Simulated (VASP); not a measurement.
OSZICAR of a VASP run on Yb (fcc):

File OSZICAR:
```
       N       E                     dE             d eps       ncg     rms          rms(c)
DAV:   1     0.261847279933E+01    0.26185E+01   -0.44295E+03   496   0.873E+02
DAV:   2    -0.143168327200E+01   -0.40502E+01   -0.40029E+01   536   0.485E+01
DAV:   3    -0.145684467601E+01   -0.25161E-01   -0.25161E-01   656   0.461E+00
DAV:   4    -0.145687745751E+01   -0.32782E-04   -0.32781E-04   616   0.151E-01
DAV:   5    -0.145687749879E+01   -0.41278E-07   -0.41393E-07   624   0.570E-03    0.805E+00
DAV:   6    -0.146554534432E+01   -0.86678E-02   -0.10414E-03   592   0.304E-01    0.482E+00
DAV:   7    -0.147048796019E+01   -0.49426E-02   -0.22311E-03   568   0.469E-01    0.496E-02
DAV:   8    -0.147048567432E+01    0.22859E-05   -0.47470E-05   528   0.688E-02    0.168E-02
DAV:   9    -0.147048664338E+01   -0.96906E-06   -0.56262E-06   616   0.241E-02
   1 F= -.16516798E+01 E0= -.16514271E+01  d E =-.165168E+01
```

### Question
Which electronic solver shows in the log?

### Answer
It is blocked Davidson (ALGO = Normal, or the opening steps of other solvers). The INCAR had ALGO = Normal.

### Question
Can the final energy be trusted as converged?

### Answer
The run converged. It stopped with EDIFF = 1E-6, NELM = 100, NSW = 60 and EDIFFG = -0.01 after 1 ionic step (PBE GGA with D4 dispersion, plane waves, VASP's PBE PAW potentials (set 64)). The 4f electrons are frozen in the core of the lanthanide potential, so the levels of the filled 4f shell of divalent Yb are missing from the bands.

The compound is Yb in the fcc structure. It was relaxed first, which changed the volume by -8 %. The start is the result of an earlier pass.
